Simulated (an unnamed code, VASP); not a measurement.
# Si (Si/Nb(100)): VASP beside the unnamed code, part 2 of 2

Aim: how closely do two programs agree when they are given the same cell, functional and k mesh? The cell is taken from a series of runs on this material, whose earlier steps may have relaxed, scaled, displaced or heated it; both programs get it as it stands.

VASP 6.6.1 and the unnamed code.

So far: Starting point; the unnamed code: single point, RPBE; VASP: single point, RPBE.

## 3. VASP: single point, RPBE (continued)

Level of this step: RPBE, spin-polarised from a ferromagnetic start; plane waves and PAW (Si) (VASP).

Numbers of over 12 decimals in the logs are rounded to 6 here.

From OUTCAR (step 3):

```text
ion  position               nearest neighbor table
   1  0.250  0.250  0.640-

  LATTYP: Found a simple tetragonal cell.
 ALAT       =     6.6000000000
 C/A-ratio  =     3.9694600851

 Subroutine GETGRP returns: Found 16 space group operations
 (whereof  2 operations were pure point group operations)

The static configuration has the point symmetry C_1h.
 The point group associated with its full space group is D_4h.

 Found      6 irreducible k-points:

   k-points           NKPTS =      6   k-points in BZ     NKDIM =      6   number of bands    NBANDS=     10

   dimension x,y,z NGX =    48 NGY =   48 NGZ =  180
   dimension x,y,z NGXF=    96 NGYF=   96 NGZF=  360

   ENCUT  =  400.0 eV  29.40 Ry    5.42 a.u.  10.76 10.76 42.72*2*pi/ulx,y,z

   NELECT =       4.0000    total number of electrons

 k-points in reciprocal lattice and weights: Automatic mesh
   0.00000000  0.00000000  0.00000000       0.040
   0.20000000  0.00000000  0.00000000       0.160
   0.40000000  0.00000000  0.00000000       0.160
   0.20000000  0.20000000  0.00000000       0.160
   0.40000000  0.20000000  0.00000000       0.320
   0.40000000  0.40000000  0.00000000       0.160

 dipolmoment           0.000000      0.000000     -0.000001 electrons x Angstroem

 average (electrostatic) potential at core
       1 -94.4918

 E-fermi :  -4.3542

 spin component 1
 k-point     1 :       0.0000    0.0000    0.0000
  band No.  band energies     occupation
      1     -11.1821      1.00000
      2      -4.4491      0.72093
      3      -4.3576      0.50846
      4      -4.3576      0.50846
      5      -0.9377      0.00000
      6      -0.0862      0.00000
      7       0.2439      0.00000
      8       0.5844      0.00000
      9       0.7521      0.00000
    ...

 k-point     2 :       0.2000    0.0000    0.0000
  band No.  band energies     occupation
      1     -11.1800      1.00000
      2      -4.4415      0.70531
      3      -4.4139      0.64499
      4      -4.3525      0.49579
      5      -0.7463      0.00000
      6       0.0131      0.00000
      7       0.3880      0.00000
      8       0.7245      0.00000
    ...

 k-point     3 :       0.4000    0.0000    0.0000
  band No.  band energies     occupation
      1     -11.1766      1.00000
      2      -4.4990      0.80971
      3      -4.4290      0.67868
      4      -4.3443      0.47515
      5      -0.2648      0.00000
      6       0.2761      0.00000
      7       0.4700      0.00000
      8       0.8058      0.00000
    ...

 k-point     4 :       0.2000    0.2000    0.0000
  band No.  band energies     occupation
      1     -11.1779      1.00000
      2      -4.4342      0.68987
      3      -4.4112      0.63864
      4      -4.4033      0.62036
      5      -0.5627      0.00000
      6       0.1144      0.00000
      7       0.5289      0.00000
      8       0.8447      0.00000
      9       0.9768      0.00000
    ...

 k-point     5 :       0.4000    0.2000    0.0000
  band No.  band energies     occupation
      1     -11.1746      1.00000
      2      -4.4903      0.79583
      3      -4.4222      0.66365
      4      -4.3963      0.60367
      5      -0.0971      0.00000
      6       0.3876      0.00000
      7       0.5336      0.00000
      8       0.9307      0.00000
      9       0.9513      0.00000
    ...

 k-point     6 :       0.4000    0.4000    0.0000
  band No.  band energies     occupation
      1     -11.1713      1.00000
      2      -4.4771      0.77361
      3      -4.4744      0.76878
      4      -4.4110      0.63835
      5       0.1988      0.00000
      6       0.6588      0.00000
      7       0.6832      0.00000
      8       0.9827      0.00000
      9       1.1466      0.00000
    ...

  Total       -0.0486515     -0.0486515     -0.0007769     -0.0000000      0.0000000     -0.0000000
  in kB       -0.0683036     -0.0683036     -0.0010907     -0.0000000      0.0000000     -0.0000000
  external PRESSURE =      -0.0458993 kB  Pullay stress =       0.0000000 kB

  energy-cutoff  :      400.00
  volume of cell :     1141.20
      direct lattice vectors                 reciprocal lattice vectors
     6.600000000  0.000000000  0.000000000     0.151515152  0.000000000  0.000000000
     0.000000000  6.600000000  0.000000000     0.000000000  0.151515152  0.000000000
     0.000000000  0.000000000 26.198436561     0.000000000  0.000000000  0.038170217

 POSITION                                       TOTAL-FORCE (eV/Angst)
 -----------------------------------------------------------------------------------
      1.65000      1.65000     16.76222         0.000000      0.000000      0.000000
 -----------------------------------------------------------------------------------
    total drift:                               -0.000000     -0.000000     -0.000004

  FREE ENERGIE OF THE ION-ELECTRON SYSTEM (eV)
  ---------------------------------------------------
  free  energy   TOTEN  =        -1.0507139426 eV

  energy  without entropy=       -0.8659044100  energy(sigma->0) =       -0.95830918

 vacuum level on the upper side and lower side of the slab         0.209         0.209

 total charge
# of ion       s       p       d       tot
------------------------------------------
    1        0.949   0.569   0.000   1.518

 magnetization (x)
# of ion       s       p       d       tot
------------------------------------------
    1        0.005   0.569   0.000   0.574

[... 6 further parts left out ...]
```

## 4. Side by side

Known differences besides the potentials themselves: VASP starts from the moments at which the unnamed code ended; the cutoff is 420 eV in the unnamed code and 400 eV in VASP; the unnamed code makes its cores anew for this functional, VASP keeps those of its PBE data sets; site moments are counted in spheres of each program's own size. Total energies have different zeros and are not compared.

Both answers:

```tsv
quantity	unnamed code	VASP	difference
total moment (μB)	2.00	2.00	0.00
moment on Si1 (μB)	1.95	0.57	+1.37
work function, lower of the two faces (eV)	4.56	4.56	0.00
work function, higher of the two faces (eV)	4.56	4.56	0.00
```

Where the cell holds vacuum, a pressure given here is an average over it and none of the material. The total moments and the pattern agree; the site moments differ because the programs count them in spheres of different size.

## 5. Results

| Quantity | Value |
| --- | --- |
| difference in work function, lower of the two faces (single point, RPBE) | -1.4e-4 eV |

In words: The difference in work function, lower of the two faces is -1.4e-4 eV (single point, RPBE). The single point, RPBE pair compares unlike magnetic states, so its differences don't measure the programs. Such differences can come from data sets, numerical settings and the points named under the comparisons, not from the functional's error against experiment.

What the underlying runs cost (SCF, RPBE, spin-polarised, Si, 1 atom, k-mesh 5×5×1), on shared hosts:

| program | cutoff | hardware | wall time |
| --- | --- | --- | --- |
| VASP | 400 eV | 1 MPI rank of AMD EPYC 9R45 (Zen 5) | not given |
| unnamed code | 420 eV | 4 threads of Arm Neoverse V1 | 7.1 s |

[Lines on the potential files, build, host, timing and source positions are cut from VASP's logs without a mark.]

[Logs are printed without paths, hosts, clocks, repeated set-up lines and the standing remarks that a program may print on its own settings, such as how far it seeks lower states.]

[Hosts, paths, dates, database ids (printed as entryN), source tags and the programs' standing remarks are cut or masked in the printed files.]

[VASP runs that did not converge can be left out without a line of their own.]
